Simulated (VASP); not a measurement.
# GaAs: what each functional gives, and what it costs, part 2 of 8

Which functional reproduces the measured band gap of GaAs, and what does it cost? LASPH is on for some levels and off for others; the table marks which. The start is a cell from a database of measured crystal structures.

VASP 6.6.1, plane waves and PAW; the level of theory is named at each step.

Still holding for the runs below: Spin-orbit coupling is off here; it would split degenerate levels, and it lifts a valence top of As p states by about 0.1 eV.

So far, least gap on mesh and path (eV): step 2 (bands, level LDA, k 4×4×4) 0.319.

## (3) Bands with PBE, k 4×4×4

This step: PBE; plane waves and PAW (Ga_d, As) (VASP 6.6.1).

PBE, the usual starting point, adds the gradient of the density.

INCAR

```
SYSTEM = GaAs
PREC = Accurate
ENCUT = 400
EDIFF = 1E-06
NELM = 100
ISMEAR = 0
SIGMA = 0.02
LREAL = .FALSE.
ALGO = Normal
GGA = PE
NBANDS = 21
LORBIT = 11
LWAVE = .FALSE.
LCHARG = .FALSE.
KPAR = 4
```

POSCAR

```
GaAs
1.0
    0.0000000000      2.8268500000      2.8268500000
    2.8268500000      0.0000000000      2.8268500000
    2.8268500000      2.8268500000      0.0000000000
Ga As
1 1
Direct
    0.0000000000      0.0000000000      0.0000000000
    0.2500000000      0.2500000000      0.2500000000
```

KPOINTS

```
Automatic mesh
0
Gamma
4 4 4
0 0 0
```

KPOINTS_OPT

```
Line mode
16
Line-mode
Reciprocal
  0.00000000   0.00000000   0.00000000 GAMMA
  0.50000000   0.00000000   0.50000000 X

  0.50000000   0.00000000   0.50000000 X
  0.50000000   0.25000000   0.75000000 W

  0.50000000   0.25000000   0.75000000 W
  0.37500000   0.37500000   0.75000000 K

  0.37500000   0.37500000   0.75000000 K
  0.00000000   0.00000000   0.00000000 GAMMA

  0.00000000   0.00000000   0.00000000 GAMMA
  0.50000000   0.50000000   0.50000000 L

  0.50000000   0.50000000   0.50000000 L
  0.62500000   0.25000000   0.62500000 U

  0.62500000   0.25000000   0.62500000 U
  0.50000000   0.25000000   0.75000000 W

  0.50000000   0.25000000   0.75000000 W
  0.50000000   0.50000000   0.50000000 L

  0.50000000   0.50000000   0.50000000 L
  0.37500000   0.37500000   0.75000000 K

  0.62500000   0.25000000   0.62500000 U
  0.50000000   0.00000000   0.50000000 X
```

PAW data sets: Ga_d and As (PBE family, release 64).

On the command line:

```sh
mpirun -np 4 vasp_std
```

Numbers of over 12 decimals in the logs are rounded to 6 here.

The program printed:

```text
[banner, memory and clock lines left out]
running    4 mpi-ranks, on    1 nodes
 distrk:  each k-point on    1 cores,    4 groups
 distr:  one band on    1 cores,    1 groups

 POSCAR found type information on POSCAR GaAs
 POSCAR found :  2 types and       2 ions
 LDA part: xc-table for (Slater+PW92), standard interpolation
 POSCAR, INCAR and KPOINTS ok, starting setup
 FFT: planning ... GRIDC
 FFT: planning ... GRID_SOFT
 FFT: planning ... GRID
 WAVECAR not read
 entering main loop
       N       E                     dE             d eps       ncg     rms          rms(c)
DAV:   1     0.101188729693E+03    0.10119E+03   -0.70982E+03   356   0.101E+03
DAV:   2     0.212633184383E+01   -0.99062E+02   -0.90603E+02   359   0.277E+02
DAV:   3    -0.807845798644E+01   -0.10205E+02   -0.10125E+02   376   0.645E+01
DAV:   4    -0.825515969038E+01   -0.17670E+00   -0.17663E+00   411   0.896E+00
DAV:   5    -0.825694768069E+01   -0.17880E-02   -0.17879E-02   361   0.888E-01    0.298E+00
DAV:   6    -0.808841735899E+01    0.16853E+00   -0.17347E-01   500   0.623E+00    0.180E+00
DAV:   7    -0.806611938310E+01    0.22298E-01   -0.64466E-02   407   0.147E+00    0.587E-01
DAV:   8    -0.806770032097E+01   -0.15809E-02   -0.11126E-02   371   0.929E-01    0.125E-01
DAV:   9    -0.806826076608E+01   -0.56045E-03   -0.10320E-03   391   0.307E-01    0.545E-02
DAV:  10    -0.806835677979E+01   -0.96014E-04   -0.76940E-05   410   0.719E-02    0.305E-02
DAV:  11    -0.806842484330E+01   -0.68064E-04   -0.78159E-05   366   0.536E-02    0.295E-03
DAV:  12    -0.806842508275E+01   -0.23945E-06   -0.15276E-06   404   0.107E-02
   1 F= -.80684251E+01 E0= -.80684251E+01  d E =-.190545E-47
 Start KPOINTS_OPT (optional k-point list driver)
k-point batch [1-8\160]
       N       E                     dE             ncg
DAV:   1     0.518554431590E+01   -0.76582E+03      351
DAV:   2    -0.781196251197E+03   -0.78638E+03      366
DAV:   3    -0.862215744194E+03   -0.81019E+02      366
DAV:   4    -0.863683893484E+03   -0.14681E+01      411
DAV:   5    -0.863698362161E+03   -0.14469E-01      405
DAV:   6    -0.863698681876E+03   -0.31971E-03      413
DAV:   7    -0.863698691143E+03   -0.92677E-05      385
DAV:   8    -0.863698691553E+03   -0.40983E-06      303
[...]
k-point batch [153-160\160]
       N       E                     dE             ncg
DAV:   1    -0.119538984533E+03   -0.48007E+04      372
DAV:   2    -0.897612636869E+03   -0.77807E+03      346
DAV:   3    -0.973555955493E+03   -0.75943E+02      436
DAV:   4    -0.974831238374E+03   -0.12753E+01      411
DAV:   5    -0.974843424386E+03   -0.12186E-01      382
DAV:   6    -0.974843847149E+03   -0.42276E-03      499
DAV:   7    -0.974843850299E+03   -0.31502E-05      381
DAV:   8    -0.974843850426E+03   -0.12742E-06      315
```

Run time: 38 s. Hardware: 4 MPI ranks of AMD EPYC 7R43, shared host; peak memory 0.46 GiB.

OUTCAR, selected parts (step 3):

```text
The static configuration has the point symmetry T_d .

 Found      8 irreducible k-points:

   NELECT =      18.0000    total number of electrons

 E-fermi :   4.1844

 k-point     1 :       0.0000    0.0000    0.0000
  band No.  band energies     occupation
    ...
      5     -10.8056      2.00000
      6      -8.7488      2.00000
      7       3.9821      2.00000
      8       3.9821      2.00000
      9       3.9821      2.00000
     10       4.4876      0.00000
     11       7.6713      0.00000
     12       7.6713      0.00000
     13       7.6713      0.00000
     14      11.5588      0.00000
    ...

 k-point     2 :       0.2500    0.0000    0.0000
  band No.  band energies     occupation
    ...
      5     -10.8049      2.00000
      6      -8.0553      2.00000
      7      -0.1718      2.00000
      8       3.2980      2.00000
      9       3.2980      2.00000
     10       5.4088      0.00000
     11       8.5410      0.00000
     12       8.5410      0.00000
     13       9.9299      0.00000
     14      12.9271      0.00000
    ...

  Total        0.9946978      0.9946978      0.9946978      0.0000000      0.0000000     -0.0000000
  in kB       35.2747083     35.2747083     35.2747083      0.0000000      0.0000000     -0.0000000
  external PRESSURE =      35.2747083 kB  Pullay stress =       0.0000000 kB

 POSITION                                       TOTAL-FORCE (eV/Angst)
 -----------------------------------------------------------------------------------
      0.00000      0.00000      0.00000        -0.000000     -0.000000     -0.000000
      1.41342      1.41342      1.41342         0.000000      0.000000      0.000000
 -----------------------------------------------------------------------------------
    total drift:                                0.000003      0.000003      0.000003

  FREE ENERGIE OF THE ION-ELECTRON SYSTEM (eV)
  ---------------------------------------------------
  free  energy   TOTEN  =        -8.0684250828 eV

  energy  without entropy=       -8.0684250828  energy(sigma->0) =       -8.06842508

 total charge
# of ion       s       p       d       tot
------------------------------------------
    1        0.863   0.815   9.997  11.675
    2        1.194   1.629   0.030   2.853
--------------------------------------------------
tot          2.057   2.444  10.026  14.527

[... 8 parts as in an earlier step ...]

[... 5 further parts left out ...]
```

At this level the cell is under a pressure of 3.5 GPa, so at these settings it is away from equilibrium.

This step gave:

| Quantity | Value |
| --- | --- |
| free energy (TOTEN) | -8.068 eV |
| Fermi energy | 4.184 eV |
| pressure | 3.527 GPa |
| least gap on mesh and path | 0.5053 eV |
| least direct gap on mesh and path | 0.5055 eV |

The electronic bands at the labelled points (eV, zero at the valence-band top; v1 is the highest filled band, c1 the lowest empty one):

| point | v3 | v2 | v1 | c1 | c2 | c3 | c4 |
| --- | --- | --- | --- | --- | --- | --- | --- |
| Γ | 0.00 | 0.00 | 0.00 | 0.51 | 3.69 | 3.69 | 3.69 |
| 0.47 of the way | -3.83 | -1.58 | -1.58 | 2.05 | 3.31 | 6.30 | 6.30 |
| X | -6.85 | -2.69 | -2.69 | 1.43 | 1.63 | 10.14 | 10.14 |
| 0.53 of the way | -6.75 | -3.20 | -3.10 | 2.67 | 2.87 | 7.91 | 8.14 |
| W | -6.66 | -3.55 | -3.36 | 4.60 | 4.71 | 5.37 | 6.01 |
| 0.47 of the way | -6.66 | -3.76 | -2.85 | 3.04 | 4.69 | 6.50 | 6.93 |
| K | -6.66 | -3.88 | -2.27 | 1.93 | 4.62 | 7.93 | 8.02 |
| 0.47 of the way | -4.82 | -2.67 | -0.79 | 2.71 | 4.92 | 4.92 | 5.61 |
| Γ | 0.00 | 0.00 | 0.00 | 0.51 | 3.69 | 3.69 | 3.69 |
| 0.47 of the way | -3.88 | -0.63 | -0.63 | 1.48 | 4.51 | 4.51 | 5.68 |
| L | -6.66 | -1.15 | -1.15 | 0.98 | 4.60 | 4.60 | 7.74 |
| 0.53 of the way | -6.53 | -3.16 | -1.69 | 2.37 | 4.79 | 5.97 | 7.41 |
| U | -6.66 | -3.88 | -2.27 | 1.93 | 4.62 | 7.93 | 8.02 |
| 0.47 of the way | -6.66 | -3.79 | -2.74 | 2.81 | 4.68 | 6.72 | 7.11 |
| W | -6.66 | -3.55 | -3.36 | 4.60 | 4.71 | 5.37 | 6.01 |
| 0.47 of the way | -6.51 | -3.36 | -2.05 | 3.13 | 4.16 | 6.40 | 7.67 |
| L | -6.66 | -1.15 | -1.15 | 0.98 | 4.60 | 4.60 | 7.74 |
| 0.53 of the way | -6.53 | -3.16 | -1.69 | 2.37 | 4.79 | 5.97 | 7.41 |
| K | -6.66 | -3.88 | -2.27 | 1.93 | 4.62 | 7.93 | 8.02 |
| jump to U | -6.66 | -3.88 | -2.27 | 1.93 | 4.62 | 7.93 | 8.02 |
| 0.47 of the way | -6.79 | -3.27 | -2.57 | 1.64 | 2.66 | 9.09 | 9.30 |
| X | -6.85 | -2.69 | -2.69 | 1.43 | 1.63 | 10.14 | 10.14 |

Of the projections kept (Ga, As), the largest for each band there; the rest of the weight can lie on other orbitals:

| point | v3 | v2 | v1 | c1 | c2 | c3 | c4 |
| --- | --- | --- | --- | --- | --- | --- | --- |
| Γ | As 0.74 | As 0.74 | As 0.74 | Ga 0.54 | Ga 0.79 | Ga 0.79 | Ga 0.79 |
| X | Ga 0.75 | As 0.61 | As 0.61 | Ga 0.65 | Ga 0.62 | Ga 0.57 | Ga 0.57 |
| W | Ga 0.76 | As 0.63 | As 0.56 | As 0.57 | As 0.72 | Ga 0.73 | Ga 0.75 |
| K | Ga 0.74 | As 0.59 | As 0.62 | Ga 0.63 | As 0.54 | Ga 0.60 | Ga 0.56 |
| Γ | As 0.74 | As 0.74 | As 0.74 | Ga 0.54 | Ga 0.79 | Ga 0.79 | Ga 0.79 |
| L | Ga 0.63 | As 0.65 | As 0.65 | Ga 0.63 | Ga 0.68 | Ga 0.68 | As 0.55 |

The electronic bands as a text plot (rows in eV, shown from -6.8 to 6.5 only):

```
    6.2 |            +++  ++          +          ++ ++     +
    5.7 |   +        ++  + ++++             +    + +  +     +
    5.1 |                    + +     +     + ++   +    +  +  +
    4.6 | ++         ++++     + +    ++++++++  ++++++  +++++
    4.0 |+           +         +++ ++            + + ++       +
    3.4 |++ +       +            ++                 +
    2.9 |  + ++        +    ++                       +
    2.3 |  ++  +   +    ++++  ++            +++ +     +    ++  +
    1.8 | +  ++ +++             +   ++     +   +       + ++  ++++
    1.2 |      +++                 +  +++++             +       +
    0.7 |+                       ++
    0.1 |*                      ****
   -0.5 |**                   ****  **
   -1.0 |  *                **     *  *****            ***
   -1.6 | * **             *  ***          **         ** ***
   -2.1 |  *  *         ***         *      * ***     *    * **
   -2.7 |      ****    *     *              *   *  ** *       ***
   -3.2 |   *      ****     *  *     *           **  *     *   *
   -3.8 |            *******  *              ********       ***
   -4.3 |    *                        *
   -4.9 |     *              *
   -5.5 |                   *          *
   -6.0 |      *           *            *
   -6.6 |       ***********              ************************
         Γ       X    W  K        Γ      L     U  W     L   K|U X
```

The gap is 0.51 eV, direct at Γ. Against LDA that is +0.19 eV; the cost is about the same. The direct gap lies -0.91 eV from the measured 1.41 eV.

## (4) Bands with r2SCAN, k 4×4×4

This step: r2SCAN; plane waves and PAW (Ga_d, As) (VASP 6.6.1).

r2SCAN adds the kinetic-energy density, costs more than a GGA and is run with LASPH.

Edit INCAR of step 3 so:

```diff
@@ -9,3 +9,4 @@
 ALGO = Normal
-GGA = PE
+METAGGA = R2SCAN
+LASPH = .TRUE.
 NBANDS = 21
```

POSCAR is that of step 3.

KPOINTS is that of step 3.

KPOINTS_OPT is that of step 3.

On the command line:

```sh
mpirun -np 4 vasp_std
```

The program printed:

```text
[banner, memory and clock lines left out]
running    4 mpi-ranks, on    1 nodes
[...]
[... a notice as in an earlier step ...]

 LDA part: xc-table for (None), standard interpolation
 POSCAR, INCAR and KPOINTS ok, starting setup
[...]
entering main loop
       N       E                     dE             d eps       ncg     rms          rms(c)
DAV:   1     0.835764214947E+02    0.83576E+02   -0.72993E+03   356   0.104E+03
DAV:   2    -0.182364860483E+02   -0.10181E+03   -0.93135E+02   359   0.285E+02
DAV:   3    -0.287968358883E+02   -0.10560E+02   -0.10479E+02   376   0.666E+01
DAV:   4    -0.289789077284E+02   -0.18207E+00   -0.18199E+00   414   0.925E+00
[...]
DAV:  12    -0.268913722142E+02   -0.17633E-05   -0.78565E-07   279   0.130E-02    0.833E-04
DAV:  13    -0.268913743313E+02   -0.21171E-05   -0.10316E-07   243   0.256E-03    0.295E-04
DAV:  14    -0.268913745479E+02   -0.21656E-06   -0.25552E-08   213   0.213E-03
   1 F= -.26891375E+02 E0= -.26891375E+02  d E =-.301145E-23
 Start KPOINTS_OPT (optional k-point list driver)
k-point batch [1-8\160]
       N       E                     dE             ncg
DAV:   1    -0.384684584327E+02   -0.80947E+03      351
DAV:   2    -0.856048751760E+03   -0.81758E+03      371
DAV:   3    -0.940250942769E+03   -0.84202E+02      366
DAV:   4    -0.941803192867E+03   -0.15523E+01      401
DAV:   5    -0.941819104901E+03   -0.15912E-01      402
DAV:   6    -0.941819485079E+03   -0.38018E-03      405
DAV:   7    -0.941819497946E+03   -0.12867E-04      386
DAV:   8    -0.941819498457E+03   -0.51126E-06      311
[...]
k-point batch [153-160\160]
       N       E                     dE             ncg
DAV:   1    -0.172920963418E+03   -0.48541E+04      377
DAV:   2    -0.976568192993E+03   -0.80365E+03      346
DAV:   3    -0.105573943119E+04   -0.79171E+02      428
DAV:   4    -0.105713690140E+04   -0.13975E+01      419
DAV:   5    -0.105715059501E+04   -0.13694E-01      382
DAV:   6    -0.105715108672E+04   -0.49172E-03      491
DAV:   7    -0.105715109276E+04   -0.60309E-05      394
DAV:   8    -0.105715109300E+04   -0.24136E-06      302
```

Wall time 2 min (4 MPI ranks); peak memory 0.52 GiB.

From OUTCAR (step 4):

```text
  Total        0.1916152      0.1916152      0.1916152     -0.0000000      0.0000000     -0.0000000
  in kB        6.7951988      6.7951988      6.7951988     -0.0000000      0.0000000     -0.0000000
  external PRESSURE =       6.7951988 kB  Pullay stress =       0.0000000 kB

 POSITION                                       TOTAL-FORCE (eV/Angst)
 -----------------------------------------------------------------------------------
      0.00000      0.00000      0.00000        -0.000000     -0.000000     -0.000000
      1.41342      1.41342      1.41342         0.000000      0.000000      0.000000
 -----------------------------------------------------------------------------------
    total drift:                               -0.000013     -0.000013     -0.000013

  FREE ENERGIE OF THE ION-ELECTRON SYSTEM (eV)
  ---------------------------------------------------
  free  energy   TOTEN  =       -26.8913745479 eV

  energy  without entropy=      -26.8913745479  energy(sigma->0) =      -26.89137455

[... 2 parts as in an earlier step ...]

[... 1 further part left out ...]
[key lines of the parts left out:]
E-fermi :   3.8570
```

The PAW data sets were made with PBE, which is usual practice but a small mismatch for other functionals.

The electronic bands at the labelled points (eV, zero at the valence-band top; v1 is the highest filled band, c1 the lowest empty one):

| point | v3 | v2 | v1 | c1 | c2 | c3 | c4 |
| --- | --- | --- | --- | --- | --- | --- | --- |
| Γ | 0.00 | 0.00 | 0.00 | 0.99 | 4.02 | 4.02 | 4.02 |
| 0.47 of the way | -3.84 | -1.62 | -1.62 | 2.35 | 3.71 | 6.75 | 6.75 |
| X | -7.01 | -2.78 | -2.78 | 1.73 | 1.93 | 10.85 | 10.85 |
| 0.53 of the way | -6.91 | -3.29 | -3.18 | 2.99 | 3.20 | 8.49 | 8.70 |
| W | -6.82 | -3.65 | -3.45 | 5.01 | 5.04 | 5.88 | 6.45 |
| 0.47 of the way | -6.81 | -3.86 | -2.93 | 3.38 | 5.08 | 7.01 | 7.43 |
| K | -6.81 | -3.98 | -2.35 | 2.25 | 5.00 | 8.52 | 8.57 |
| 0.47 of the way | -4.89 | -2.72 | -0.81 | 3.09 | 5.30 | 5.34 | 6.04 |
| Γ | 0.00 | 0.00 | 0.00 | 0.99 | 4.02 | 4.02 | 4.02 |
| 0.47 of the way | -3.91 | -0.64 | -0.64 | 1.86 | 4.87 | 4.87 | 6.16 |
| L | -6.83 | -1.19 | -1.19 | 1.34 | 4.96 | 4.96 | 8.26 |
| 0.53 of the way | -6.68 | -3.22 | -1.74 | 2.72 | 5.19 | 6.39 | 7.93 |
| U | -6.81 | -3.98 | -2.35 | 2.25 | 5.00 | 8.52 | 8.57 |
| 0.47 of the way | -6.81 | -3.89 | -2.82 | 3.14 | 5.07 | 7.22 | 7.62 |
| W | -6.82 | -3.65 | -3.45 | 5.01 | 5.04 | 5.88 | 6.45 |
| 0.47 of the way | -6.66 | -3.43 | -2.11 | 3.50 | 4.53 | 6.86 | 8.22 |
| L | -6.83 | -1.19 | -1.19 | 1.34 | 4.96 | 4.96 | 8.26 |
| 0.53 of the way | -6.68 | -3.22 | -1.74 | 2.72 | 5.19 | 6.39 | 7.93 |
| K | -6.81 | -3.98 | -2.35 | 2.25 | 5.00 | 8.52 | 8.57 |
| jump to U | -6.81 | -3.98 | -2.35 | 2.25 | 5.00 | 8.52 | 8.57 |
| 0.47 of the way | -6.95 | -3.37 | -2.66 | 1.94 | 2.98 | 9.74 | 9.93 |
| X | -7.01 | -2.78 | -2.78 | 1.73 | 1.93 | 10.85 | 10.85 |

Of the projections kept (Ga, As), the largest for each band there; the rest of the weight can lie on other orbitals:

| point | v3 | v2 | v1 | c1 | c2 | c3 | c4 |
| --- | --- | --- | --- | --- | --- | --- | --- |
| Γ | As 0.74 | As 0.74 | As 0.74 | Ga 0.54 | Ga 0.79 | Ga 0.79 | Ga 0.79 |
| X | Ga 0.73 | As 0.62 | As 0.62 | Ga 0.64 | Ga 0.62 | Ga 0.57 | Ga 0.57 |
| W | Ga 0.75 | As 0.63 | As 0.57 | As 0.56 | As 0.71 | Ga 0.72 | Ga 0.74 |
| K | Ga 0.73 | As 0.60 | As 0.62 | Ga 0.63 | As 0.54 | Ga 0.59 | Ga 0.56 |
| Γ | As 0.74 | As 0.74 | As 0.74 | Ga 0.54 | Ga 0.79 | Ga 0.79 | Ga 0.79 |
| L | Ga 0.61 | As 0.66 | As 0.66 | Ga 0.62 | Ga 0.67 | Ga 0.67 | As 0.56 |

The electronic bands as a text plot (rows in eV, shown from -7.0 to 7.0 only):

```
    6.7 |            ++   ++          +          ++ ++
    6.1 |   +        ++  + ++++             +    +++  +    ++
    5.5 |                    + +     +     + ++        +  +  +
    4.9 | ++         ++++     + +    ++++++++  ++++++  +++++
    4.4 |+           +         +++ ++            + + ++       +
    3.8 |++ ++      +            ++                 +
    3.2 |  +  +        +   +++                  +    +
    2.6 | +++  +   +    +++   ++            +++       +   +++  +
    2.0 |    ++ +++             +   +++    +   +       + +   ++++
    1.4 |+     +++               + +   ++++             +
    0.9 |                         +
    0.3 |                         *
   -0.3 |**                   **** ***
   -0.9 |  *                 *     *  ***
   -1.5 | * *              **  *         ****         ******
   -2.1 |  * **          **   * *   *      * **      * *  * **
   -2.6 |      ****    **    *                 **   * *       ***
   -3.2 |   *      ****     *  *     *      *    *** *     *   *
   -3.8 |            *******  *              ********       ***
   -4.4 |    *                        *
   -5.0 |     *              *
   -5.6 |                   *          *
   -6.1 |      *           *            *
   -6.7 |       ***********              ************************
         Γ       X    W  K        Γ      L     U  W     L   K|U X
```

The gap is 0.99 eV, direct at Γ. Against LDA that is +0.67 eV; this run took 3.5 times the core time. The direct gap lies -0.42 eV from the measured 1.41 eV.

[end of part 2 of 8]

[Lines on the potential files, build, host, timing and source positions are cut from VASP's logs without a mark.]

[Logs are printed without paths, hosts, clocks, repeated set-up lines and the standing remarks that a program may print on its own settings, such as how far it seeks lower states.]

[Hosts, paths, dates, database ids (printed as entryN), source tags and the programs' standing remarks are cut or masked in the printed files.]

[A measured line is paired with the nearest computed mode of its activity, which favours agreement.]

[In band tables of VASP the shares of atoms and orbitals are scaled to a sum of 1 inside the atoms' spheres.]
